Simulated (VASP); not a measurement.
Level of theory: PBE GGA, VASP's PBE PAW potentials (set 64) (plane waves; VASP).

VASP input:

**POSCAR**
```
Yb
3.8749450
  0.0000000000   0.7071068105   0.7071068105
  0.7071068105   0.0000000000   0.7071068105
  0.7071068105   0.7071068105   0.0000000000
Yb
1
Cart
  0.0000000000   0.0000000000   0.0000000000
```

**INCAR**
```
SYSTEM = Yb
PREC = Accurate
ENCUT = 400
EDIFF = 1E-6
NELM = 100
ALGO = Normal
LREAL = Auto
LASPH = .TRUE.
ISMEAR = 1
SIGMA = 0.1
GGA = PE
LMAXMIX = 6
LWAVE = .FALSE.
LCHARG = .FALSE.
ISIF = 2
```

File KPOINTS:
```
Automatic
0
gamma
  10 10 10
0 0 0
```

POTCAR, in this order: Yb_2 (PBE.64 set). Program: vasp_std.

What will the output report for the number of irreducible k-points (NKPTS), number of bands (NBANDS), largest plane-wave count, number of space-group operations, FFT grid (NGX, NGY, NGZ)?

- number of irreducible k-points (NKPTS): 47
- number of bands (NBANDS): 8
- largest plane-wave count: 763
- number of space-group operations: 48
- FFT grid (NGX, NGY, NGZ): 28 × 28 × 28

The compound is Yb in the fcc structure. The cell was not relaxed at this level. The run is one of a series of settings (LREAL = Auto against the base run), some of them coarse on purpose. The 4f electrons are frozen in the core of the lanthanide potential, so the 4f levels are missing from the bands. In divalent Yb this shell is full and carries no moment.
